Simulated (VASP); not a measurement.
All values below come from PBEsol GGA, VASP's PBE PAW potentials (set 64) (plane waves; VASP).

VASP input:

File POSCAR:
```
YB
1.0
  4.3579898398   0.0000000000   0.0000000000
 -2.1789949199   3.7741295754   0.0000000000
  0.0000000000   0.0000000000   5.3179949127
Y B
2 2
Cart
 -0.0000021790   2.5160876416   4.9858674435
  2.1789970989   1.2580419338   2.3268699871
 -0.0000021790   2.5160876416   2.3263755615
  2.1789970989   1.2580419338   4.9853730178
```

### KPOINTS
```
k-points along high-symmetry lines
10
Line-mode
Reciprocal
  0.000000   0.000000   0.000000 ! GAMMA
  0.500000  -0.000000   0.000000 ! M

  0.500000  -0.000000   0.000000 ! M
  0.333333   0.333333   0.000000 ! K

  0.333333   0.333333   0.000000 ! K
  0.000000   0.000000   0.000000 ! GAMMA

  0.000000   0.000000   0.000000 ! GAMMA
  0.000000   0.000000   0.500000 ! A

  0.000000   0.000000   0.500000 ! A
  0.500000  -0.000000   0.500000 ! L

  0.500000  -0.000000   0.500000 ! L
  0.333333   0.333333   0.500000 ! H

  0.333333   0.333333   0.500000 ! H
  0.000000   0.000000   0.500000 ! A

  0.500000  -0.000000   0.500000 ! L
  0.500000  -0.000000   0.000000 ! M

  0.333333   0.333333   0.500000 ! H
  0.333333   0.333333   0.000000 ! K
```

### INCAR
```
SYSTEM = YB
PREC = Accurate; ENCUT = 520; LREAL = F
LASPH = T; ICHARG = 11
EDIFF = 1E-7; NELM = 100; ALGO = Normal
LMAXMIX = 4
ISMEAR = 0; SIGMA = 0.05
GGA = PS
LWAVE = F; LCHARG = F; LORBIT = 11
```

POTCAR, in this order: Y_sv B (PBE.64 set). Program: vasp_std. Read from the step before: CHGCAR.

Output

### OUTCAR
```
 ion  position               nearest neighbor table
   1  0.333  0.667  0.938-   4 2.52   4 2.52   4 2.52   3 2.66   3 2.66   2 3.66   2 3.66   2 3.66
                             2 3.66   2 3.66   2 3.66
   2  0.667  0.333  0.438-   3 2.52   3 2.52   3 2.52   4 2.66   4 2.66   1 3.66   1 3.66   1 3.66
                             1 3.66   1 3.66   1 3.66
   3  0.333  0.667  0.437-   2 2.52   2 2.52   2 2.52   1 2.66   1 2.66
   4  0.667  0.333  0.937-   1 2.52   1 2.52   1 2.52   2 2.66   2 2.66
  LATTYP: Found a hexagonal cell.
 ALAT       =     4.3579898398
 C/A-ratio  =     1.2202862118
 Subroutine PRICEL returns:
 Original cell was already a primitive cell.
 Subroutine GETGRP returns: Found 12 space group operations
The static configuration has the point symmetry C_3v.
 The point group associated with its full space group is C_6v.
The dynamic configuration has the point symmetry C_3v.
 Subroutine INISYM returns: Found 12 space group operations
   k-points           NKPTS =     90   k-points in BZ     NKDIM =     90   number of bands    NBANDS=     18
   number of dos      NEDOS =    301   number of ions     NIONS =      4
   total plane-waves  NPLWV =  40960
   dimension x,y,z NGX =    32 NGY =   32 NGZ =   40
   dimension x,y,z NGXF=    64 NGYF=   64 NGZF=   80
   ions per type =               2   2
   PREC   = accura    normal or accurate (medium, high low for compatibility)
   ISTART =      0    job   : 0-new  1-cont  2-samecut
...
```

OSZICAR:
```
       N       E                     dE             d eps       ncg     rms          rms(c)
DAV:   1     0.119980169256E+03    0.11998E+03   -0.14238E+04  3256   0.145E+03
DAV:   2    -0.140251722646E+02   -0.13401E+03   -0.13166E+03  4002   0.314E+02
DAV:   3    -0.244962673384E+02   -0.10471E+02   -0.10220E+02  5774   0.540E+01
DAV:   4    -0.249822399095E+02   -0.48597E+00   -0.48198E+00  4174   0.119E+01
DAV:   5    -0.249992310527E+02   -0.16991E-01   -0.16967E-01  4854   0.178E+00
DAV:   6    -0.249994841599E+02   -0.25311E-03   -0.25307E-03  4134   0.207E-01
DAV:   7    -0.249994914896E+02   -0.73297E-05   -0.73291E-05  4890   0.305E-02
DAV:   8    -0.249994916635E+02   -0.17396E-06   -0.17397E-06  3654   0.405E-03
DAV:   9    -0.249994916694E+02   -0.58744E-08   -0.58899E-08  2830   0.730E-04
   1 F= -.24999492E+02 E0= -.24996832E+02  d E =-.531891E-02
```

File OUTCAR:
```
 val. band max:        1.8019294671   @ k =   0.3333   0.0000   0.5000

 cond. band min:       1.8074524125   @ k =   0.2963   0.2963   0.0000



 k-point     1 :       0.0000    0.0000    0.0000
  band No.  band energies     occupation
      1     -39.4997      2.00000
      2     -39.4434      2.00000
      3     -19.7421      2.00000
      4     -19.6064      2.00000
      5     -19.6064      2.00000
      6     -19.4695      2.00000
      7     -19.4695      2.00000
      8     -19.3385      2.00000
      9      -5.0463      2.00000
     10      -3.4867      2.00000
     11       1.3127      2.00000
     12       1.3127      2.00000
     13       1.3847      2.00000
     14       1.3847      2.00000
     15       1.4878      2.00000
     16       4.2339      0.00000
     17       4.2340      0.00000
     18       4.5343      0.00000

 k-point     2 :       0.0556    0.0000    0.0000
  band No.  band energies     occupation
      1     -39.4992      2.00000
      2     -39.4436      2.00000
      3     -19.7392      2.00000
      4     -19.6086      2.00000
      5     -19.6080      2.00000
      6     -19.4729      2.00000
      7     -19.4692      2.00000
      8     -19.3410      2.00000
      9      -5.0161      2.00000
     10      -3.4719      2.00000
     11       1.2521      2.00000
     12       1.3291      2.00000
     13       1.3884      2.00000
     14       1.4290      2.00000
     15       1.4846      2.00000
     16       3.9698      0.00000
     17       4.1993      0.00000
     18       4.7939      0.00000

 k-point     3 :       0.1111    0.0000    0.0000
  band No.  band energies     occupation
      1     -39.4977      2.00000
      2     -39.4444      2.00000
      3     -19.7306      2.00000
      4     -19.6149      2.00000
      5     -19.6127      2.00000
      6     -19.4827      2.00000
      7     -19.4686      2.00000
      8     -19.3485      2.00000
      9      -4.9278      2.00000
     10      -3.4304      2.00000
...
```

This cell is a metal: band 13 is filled at Γ and nearly empty at M. The printed "val. band max" and "cond. band min" are only the states nearest the Fermi level on this path, and their difference is no band gap.

The density is held fixed in this step, so its total energy and stress have no physical meaning.

The structure was generated: YB was put into the wurtzite type (P6_3mc), which need not be its known phase. It was relaxed first, which changed the volume by -31 %. The relaxed cell has space group P6_3/mmc.
